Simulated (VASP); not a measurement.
# Sn4CSe8: single point with PBE

Sn4CSe8, a slab with vacuum:

```xyz
13
Lattice="7.7400 0.0000 0.0000 -3.8700 6.7030 0.0000 0.0000 0.0000 13.9000" Properties=species:S:1:pos:R:3 pbc="T T T"
Sn   -0.6986   -0.6448    4.1943
Sn   -1.8433    4.3918    1.7267
Sn    4.2558    0.7249    1.4477
Sn    1.9713    3.1796    2.3051
Se    1.5601    1.0367    3.7121
Se   -0.9925    1.7807    1.8980
Se   -0.2891    5.3591    3.7757
Se   -0.4626    5.6802   -0.0374
Se    4.9063    0.6094    5.5188
Se    3.7559    2.5877   -0.2464
Se    4.1178    3.5755    3.8395
Se    3.1320    5.8436    1.5394
C     3.3932    0.5691    3.6398
```

The cell was built by a generator and needn't be a form met in nature.

| Property | Result |
| --- | --- |
| Program | VASP 6.6.1 |
| Task | single point |
| Functional | PBE |
| Potentials or basis | VASP PAW PBE potentials, release 64 (Sn_d, Se, C) |
| Cutoff | 520 eV |
| k mesh | 1 × 1 × 1 |
| Occupations | fermi-dirac, width 0.02 eV |
| Spin | collinear spin, typed start |
| Starting moments | [0.0, 0.0, 0.0, 0.0, 0.0, 0.0, 0.0, 0.0, 0.0, 0.0, 0.0, 0.0, 1.0] μB |

| Property | Result |
| --- | --- |
| Largest force | 2.032 eV/Å |
| Band gap on the k mesh | 0.22 eV, direct |
| Net moment | 0.00 μB per cell |
| Valence electrons inside the program's atomic spheres | Sn 12.10, 12.23, 12.16; Se 3.90, 3.79, 3.84, 3.85, 3.68, 3.75, 3.81; C 2.25 |

Forces in eV/Å, atoms in the order of the input:
```
Sn  -0.155  0.545  0.056
Sn  -0.688 -0.703  0.373
Sn   0.833  1.374  0.414
Sn   0.029  1.466 -1.407
Se  -0.369 -0.117  0.800
Se  -0.801  0.672  0.105
Se  -0.281 -0.977  0.352
Se  -0.211 -1.050 -1.438
Se   0.071 -0.093 -1.053
Se  -0.407  0.722  1.063
Se   0.449  0.128  0.290
Se   0.266 -0.675  0.136
C    1.263 -1.292  0.310
```

Levels at points of the mesh, in eV from the valence-band top:
Spin up:
```csv
k point,band 52,band 53,band 54,band 55,band 56,band 57
"(0.00, 0.00, 0.00)",-0.60,-0.44,0.00,0.22,0.46,0.94
```
Spin down:
| k point | band 52 | band 53 | band 54 | band 55 | band 56 | band 57 |
| --- | --- | --- | --- | --- | --- | --- |
| (0.00, 0.00, 0.00) | -0.60 | -0.44 | 0.00 | 0.22 | 0.46 | 0.94 |

Run time: 4.6 min on 1 thread of Intel(R) Xeon(R) Platinum 8488C (Sapphire Rapids), on a shared host, peak memory 1.1 GiB.

Caveat: spin-orbit coupling is left out, which moves the levels of the heavy elements.
